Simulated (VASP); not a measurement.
Calculation: PBEsol GGA, VASP's PBE PAW potentials (set 64) (plane waves; VASP).

Input for VASP

### INCAR
```
SYSTEM = ZnO
PREC = Accurate
ENCUT = 520
EDIFF = 1E-7
NELM = 100
ALGO = Normal
LREAL = .FALSE.
LASPH = .TRUE.
ISMEAR = 0
SIGMA = 0.01
GGA = PS
LMAXMIX = 4
LWAVE = .FALSE.
LCHARG = .FALSE.
LCALCPOL = .TRUE.
DIPOL = 0.123 0.137 0.151
ISIF = 2
```

KPOINTS:
```
Automatic mesh
0
gamma
9 9 5
```

File POSCAR:
```
ZnO
1
    3.2373500000     0.0000000000     0.0000000000
   -1.6186750000     2.8036270000     0.0000000000
    0.0000000000     0.0000000000     5.2220600000
Zn O
2 2
Direct
  0.6666670000   0.3333330000   0.4401550000
  0.3333330000   0.6666670000  -0.0598450000
  0.6666670000   0.3333330000   0.9401550000
  0.3333330000   0.6666670000   0.4401550000
```

POTCAR, in this order: Zn O (PBE.64 set). Program: vasp_std.

The resulting files:

### OSZICAR
```
       N       E                     dE             d eps       ncg     rms          rms(c)
DAV:   1     0.285438745109E+03    0.28544E+03   -0.18939E+04  1608   0.239E+03
DAV:   2     0.884061418275E+01   -0.27660E+03   -0.26692E+03  1668   0.442E+02
DAV:   3    -0.213152137040E+02   -0.30156E+02   -0.29955E+02  1812   0.155E+02
DAV:   4    -0.219177011664E+02   -0.60249E+00   -0.60173E+00  1788   0.231E+01
DAV:   5    -0.219222433841E+02   -0.45422E-02   -0.45409E-02  1806   0.196E+00    0.165E+01
DAV:   6    -0.187455258367E+02    0.31767E+01   -0.10838E+01  2894   0.762E+01    0.106E+01
DAV:   7    -0.189176479057E+02   -0.17212E+00   -0.28183E+00  1668   0.195E+01    0.609E+00
DAV:   8    -0.189223173079E+02   -0.46694E-02   -0.80268E-01  2182   0.803E+00    0.197E+00
DAV:   9    -0.188662800756E+02    0.56037E-01   -0.15252E-01  2474   0.652E+00    0.428E-01
DAV:  10    -0.188674139495E+02   -0.11339E-02   -0.48463E-02  1652   0.169E+00    0.139E-01
DAV:  11    -0.188673823352E+02    0.31614E-04   -0.18357E-03  2048   0.519E-01    0.352E-02
DAV:  12    -0.188674059797E+02   -0.23644E-04   -0.91690E-05  2312   0.180E-01    0.255E-02
DAV:  13    -0.188674035338E+02    0.24458E-05   -0.20251E-05  2002   0.509E-02    0.103E-02
DAV:  14    -0.188674030826E+02    0.45120E-06   -0.44867E-06  1764   0.197E-02    0.427E-03
DAV:  15    -0.188674027125E+02    0.37015E-06   -0.66592E-07  2384   0.964E-03    0.105E-03
DAV:  16    -0.188674026335E+02    0.78930E-07   -0.13585E-07   966   0.346E-03
   1 F= -.18867403E+02 E0= -.18867403E+02  d E =-.203358E-13
```

File OUTCAR:
```
------------------------ aborting loop because EDIFF is reached ----------------------------------------
  FORCE on cell =-STRESS in cart. coord.  units (eV):
  Direction    XX          YY          ZZ          XY          YZ          ZX
  --------------------------------------------------------------------------------------
  Total        3.8997196      3.8997187     -1.2613196      0.0000000      0.0000000      0.0000000
  in kB      131.8233127    131.8232807    -42.6367404      0.0000000      0.0000000      0.0000000
  external PRESSURE =      73.6699510 kB  Pullay stress =       0.0000000 kB
  volume of cell :       47.40
      direct lattice vectors                 reciprocal lattice vectors
     3.237350000  0.000000000  0.000000000     0.308894621  0.178340414  0.000000000
    -1.618675000  2.803627000  0.000000000     0.000000000  0.356680828  0.000000000
     0.000000000  0.000000000  5.222060000     0.000000000  0.000000000  0.191495310
 POSITION                                       TOTAL-FORCE (eV/Angst)
 -----------------------------------------------------------------------------------
      1.61868      0.93454      2.29852         0.000000      0.000000      0.000000
     -0.00000      1.86909      4.90955        -0.000000     -0.000000     -0.000000
      1.61868      0.93454      4.90955         0.000000      0.000000     -0.000000
     -0.00000      1.86909      2.29852        -0.000000     -0.000000     -0.000000
 -----------------------------------------------------------------------------------
    total drift:                               -0.001409      0.000813     -0.000376
  FREE ENERGIE OF THE ION-ELECTRON SYSTEM (eV)
  ---------------------------------------------------
  free  energy   TOTEN  =       -18.8674026335 eV

  energy  without entropy=      -18.8674026335  energy(sigma->0) =      -18.86740263

            Ionic dipole moment: p[ion]=(    -6.35168   -13.82749     7.36091 ) |e| Angst

 Total electronic dipole moment: p[elc]=(    -0.00001    -0.00000    -4.41567 ) |e| Angst
```
(Selected blocks of OUTCAR.)

The structure comes from a computed database's ZnO entry (P6_3mc); how it stands against other phases isn't given here. It was relaxed first. The relaxed cell has space group P6_3/mmc.
